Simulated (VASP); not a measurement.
Consider the following.

```yaml
crystal:
  lattice:
    - [4.19380, 0.00000, 0.00000]
    - [0.00000, 4.19380, 0.00000]
    - [0.00000, 0.00000, 2.68425]
  atoms:
    - { symbol: Si, position: [0.00000, 0.00000, 0.00000] }
    - { symbol: Si, position: [0.50000, 0.50000, 0.50000] }
    - { symbol: O, position: [0.30595, 0.30595, 0.00000] }
    - { symbol: O, position: [0.80595, 0.19405, 0.50000] }
    - { symbol: O, position: [0.19405, 0.80595, 0.50000] }
    - { symbol: O, position: [0.69405, 0.69405, 0.00000] }
```

These are PBEsol GGA, VASP's PBE PAW potentials (set 64) (plane waves; VASP 6.6.1) values and carry that method's errors. Settings: 600 eV cut-off, 8×8×12 Γ-centred mesh, Gaussian smearing of 0.050 eV, potentials Si O.

Each row applies one change to this cell, which was relaxed at other settings and keeps the small stress of the first row; at a fixed cut-off the stress holds a Pulay part, so it need not integrate to ΔE exactly. Stress is in GPa, positive when the cell is compressed; gaps are those on the k-mesh, and 0.00 means metallic.

```json
[
 {"change": "none", "ΔE (meV/atom)": "0.0", "σxx": "-0.32", "σyy": "-0.32", "σzz": "-0.59", "largest shear component, with its sign (GPa)": "0.00", "largest force (eV/Å)": "0.015", "gap (eV)": "5.32"},
 {"change": "isotropic strain of +0.5 % with the ions relaxed", "ΔE (meV/atom)": "1.5", "σxx": "-4.25", "σyy": "-4.25", "σzz": "-5.85", "largest shear component, with its sign (GPa)": "0.00", "largest force (eV/Å)": "0.000", "gap (eV)": "5.07"},
 {"change": "isotropic strain of -0.5 % with the ions relaxed", "ΔE (meV/atom)": "1.8", "σxx": "3.83", "σyy": "3.83", "σzz": "4.96", "largest shear component, with its sign (GPa)": "0.00", "largest force (eV/Å)": "0.000", "gap (eV)": "5.56"},
 {"change": "isotropic strain of +1.0 % with the ions relaxed", "ΔE (meV/atom)": "6.1", "σxx": "-7.81", "σyy": "-7.81", "σzz": "-10.82", "largest shear component, with its sign (GPa)": "0.00", "largest force (eV/Å)": "0.000", "gap (eV)": "4.84"},
 {"change": "isotropic strain of -1.0 % with the ions relaxed", "ΔE (meV/atom)": "7.1", "σxx": "8.38", "σyy": "8.38", "σzz": "10.84", "largest shear component, with its sign (GPa)": "0.00", "largest force (eV/Å)": "0.001", "gap (eV)": "5.82"},
 {"change": "isotropic strain of +1.5 % with the ions relaxed", "ΔE (meV/atom)": "13.8", "σxx": "-11.07", "σyy": "-11.07", "σzz": "-15.52", "largest shear component, with its sign (GPa)": "0.00", "largest force (eV/Å)": "0.000", "gap (eV)": "4.61"},
 {"change": "isotropic strain of -1.5 % with the ions relaxed", "ΔE (meV/atom)": "16.1", "σxx": "13.31", "σyy": "13.31", "σzz": "17.06", "largest shear component, with its sign (GPa)": "0.00", "largest force (eV/Å)": "0.001", "gap (eV)": "6.08"},
 {"change": "isotropic strain of +2.0 % with the ions relaxed", "ΔE (meV/atom)": "24.3", "σxx": "-14.05", "σyy": "-14.05", "σzz": "-19.97", "largest shear component, with its sign (GPa)": "0.00", "largest force (eV/Å)": "0.000", "gap (eV)": "4.38"},
 {"change": "isotropic strain of -2.0 % with the ions relaxed", "ΔE (meV/atom)": "29.0", "σxx": "18.62", "σyy": "18.62", "σzz": "23.64", "largest shear component, with its sign (GPa)": "0.00", "largest force (eV/Å)": "0.001", "gap (eV)": "6.34"},
 {"change": "isotropic strain of +2.5 % with the ions relaxed", "ΔE (meV/atom)": "37.4", "σxx": "-16.76", "σyy": "-16.76", "σzz": "-24.17", "largest shear component, with its sign (GPa)": "0.00", "largest force (eV/Å)": "0.000", "gap (eV)": "4.16"},
 {"change": "isotropic strain of -2.5 % with the ions relaxed", "ΔE (meV/atom)": "45.9", "σxx": "24.35", "σyy": "24.35", "σzz": "30.59", "largest shear component, with its sign (GPa)": "0.00", "largest force (eV/Å)": "0.000", "gap (eV)": "6.62"},
 {"change": "isotropic strain of +3.0 % with the ions relaxed", "ΔE (meV/atom)": "53.1", "σxx": "-19.22", "σyy": "-19.22", "σzz": "-28.14", "largest shear component, with its sign (GPa)": "0.00", "largest force (eV/Å)": "0.000", "gap (eV)": "3.95"},
 {"change": "isotropic strain of -3.0 % with the ions relaxed", "ΔE (meV/atom)": "67.0", "σxx": "30.51", "σyy": "30.51", "σzz": "37.95", "largest shear component, with its sign (GPa)": "0.00", "largest force (eV/Å)": "0.000", "gap (eV)": "6.79"}
]
```

Failed runs are left out, and for metals the shear rows, which the mesh's noise covers.

The compound is SiO2 in the rutile structure, stishovite, a high-pressure form.
